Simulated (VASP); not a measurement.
Computed with PBE GGA, VASP's PBE PAW potentials (set 64) (plane waves; VASP).

VASP ran on this input.

**INCAR**
```
SYSTEM = TiSe2
PREC = Accurate; ENCUT = 400; LREAL = .FALSE.
LASPH = .TRUE.; ICHARG = 11
EDIFF = 1E-7; NELM = 100; ALGO = Normal
LMAXMIX = 4
ISMEAR = 0; SIGMA = 0.05
GGA = PE
LWAVE = .FALSE.; LCHARG = .FALSE.; LORBIT = 11
```

File KPOINTS:
```
k-points along high-symmetry lines
10
Line-mode
Reciprocal
  0.000000   0.000000   0.000000 ! GAMMA
  0.500000  -0.000000   0.000000 ! M

  0.500000  -0.000000   0.000000 ! M
  0.333333   0.333333   0.000000 ! K

  0.333333   0.333333   0.000000 ! K
  0.000000   0.000000   0.000000 ! GAMMA

  0.000000   0.000000   0.000000 ! GAMMA
  0.000000   0.000000   0.500000 ! A

  0.000000   0.000000   0.500000 ! A
  0.500000  -0.000000   0.500000 ! L

  0.500000  -0.000000   0.500000 ! L
  0.333333   0.333333   0.500000 ! H

  0.333333   0.333333   0.500000 ! H
  0.000000   0.000000   0.500000 ! A

  0.500000  -0.000000   0.500000 ! L
  0.500000  -0.000000   0.000000 ! M

  0.333333   0.333333   0.500000 ! H
  0.333333   0.333333   0.000000 ! K
```

POSCAR:
```
TiSe2
1.0
  1.7701073043  -3.0659158563   0.0000000000
  1.7701073043   3.0659158563   0.0000000000
  0.0000000000   0.0000000000   6.5590926746
Ti Se
1 2
Direct
  0.0000000000   0.0000000000   0.0000000000
  0.3333330000   0.6666670000   0.2361945478
  0.6666670000   0.3333330000   0.7638054522
```

POTCAR, in this order: Ti_sv Se (PBE.64 set). Program: vasp_std. Read from the step before: CHGCAR.

What VASP printed:

File OUTCAR:
```
 ion  position               nearest neighbor table
   1  0.000  0.000  0.000-   2 2.56   3 2.56   3 2.56   2 2.56   3 2.56   2 2.56
   2  0.333  0.667  0.236-   1 2.56   1 2.56   1 2.56
   3  0.667  0.333  0.764-   1 2.56   1 2.56   1 2.56
  LATTYP: Found a hexagonal cell.
 ALAT       =     3.5402146696
 C/A-ratio  =     1.8527386859
 Subroutine PRICEL returns:
 Original cell was already a primitive cell.
 Subroutine GETGRP returns: Found 12 space group operations
The static configuration has the point symmetry D_3d.
The dynamic configuration has the point symmetry D_3d.
 Subroutine INISYM returns: Found 12 space group operations
   k-points           NKPTS =     90   k-points in BZ     NKDIM =     90   number of bands    NBANDS=     16
   number of dos      NEDOS =    301   number of ions     NIONS =      3
   total plane-waves  NPLWV =  27648
   dimension x,y,z NGX =    24 NGY =   24 NGZ =   48
   dimension x,y,z NGXF=    48 NGYF=   48 NGZF=   96
   ions per type =               1   2
   PREC   = accura    normal or accurate (medium, high low for compatibility)
   ISTART =      0    job   : 0-new  1-cont  2-samecut
   ICHARG =     11    charge: 1-file 2-atom 10-const
   ISPIN  =      1    spin polarized calculation?
   LNONCOLLINEAR =      F non collinear calculations
   LSORBIT =      F    spin-orbit coupling
...
```

### OSZICAR
```
       N       E                     dE             d eps       ncg     rms          rms(c)
DAV:   1     0.169533159435E+03    0.16953E+03   -0.10404E+04  2896   0.121E+03
DAV:   2    -0.226286375245E+01   -0.17180E+03   -0.17041E+03  3360   0.327E+02
DAV:   3    -0.170427460830E+02   -0.14780E+02   -0.14295E+02  4632   0.907E+01
DAV:   4    -0.174409736363E+02   -0.39823E+00   -0.39794E+00  3392   0.147E+01
DAV:   5    -0.174607128642E+02   -0.19739E-01   -0.19737E-01  4384   0.249E+00
DAV:   6    -0.174609093131E+02   -0.19645E-03   -0.19644E-03  3520   0.239E-01
DAV:   7    -0.174609135786E+02   -0.42655E-05   -0.42655E-05  4456   0.296E-02
DAV:   8    -0.174609136236E+02   -0.45063E-07   -0.45587E-07  3528   0.302E-03
   1 F= -.17460914E+02 E0= -.17460068E+02  d E =-.169180E-02
```

**OUTCAR**
```
 val. band max:        4.2107233857   @ k =   0.2222   0.0000   0.0000

 cond. band min:       4.2672997633   @ k =   0.2222   0.0000   0.5000



 k-point     1 :       0.0000    0.0000    0.0000
  band No.  band energies     occupation
      1     -53.7810      2.00000
      2     -30.0092      2.00000
      3     -29.9946      2.00000
      4     -29.9945      2.00000
      5      -9.8140      2.00000
      6      -8.7249      2.00000
      7      -1.0311      2.00000
      8       1.6871      2.00000
      9       1.6871      2.00000
     10       3.4359      2.00000
     11       4.3296      0.00552
     12       4.3296      0.00552
     13       4.3707      0.00008
     14       4.3707      0.00008
     15       4.5056      0.00000
     16       7.2733      0.00000

 k-point     2 :       0.0556    0.0000    0.0000
  band No.  band energies     occupation
      1     -53.7808      2.00000
      2     -30.0086      2.00000
      3     -29.9971      2.00000
      4     -29.9951      2.00000
      5      -9.7815      2.00000
      6      -8.7111      2.00000
      7      -0.9884      2.00000
      8       1.5818      2.00000
      9       1.6963      2.00000
     10       3.4845      2.00000
     11       3.8414      2.00000
     12       3.9976      2.00000
     13       4.4264      0.00000
     14       4.6818      0.00000
     15       4.7156      0.00000
     16       7.1141      0.00000

 k-point     3 :       0.1111    0.0000    0.0000
  band No.  band energies     occupation
      1     -53.7799      2.00000
      2     -30.0071      2.00000
      3     -30.0045      2.00000
      4     -29.9968      2.00000
      5      -9.6858      2.00000
      6      -8.6712      2.00000
      7      -0.8620      2.00000
      8       1.3231      2.00000
      9       1.7208      2.00000
     10       3.1174      2.00000
     11       3.5578      2.00000
     12       3.6540      2.00000
     13       4.3847      0.00001
     14       4.9054      0.00000
...
```

The density is held fixed in this step, so its total energy and stress have no physical meaning. Without a dispersion term in the relaxation, distances and binding between the weakly bound layers, chains or molecules are unreliable, and so is what depends on them.

The compound is TiSe2 in the 1T layered structure. It was relaxed first, which changed the volume by +9 %.
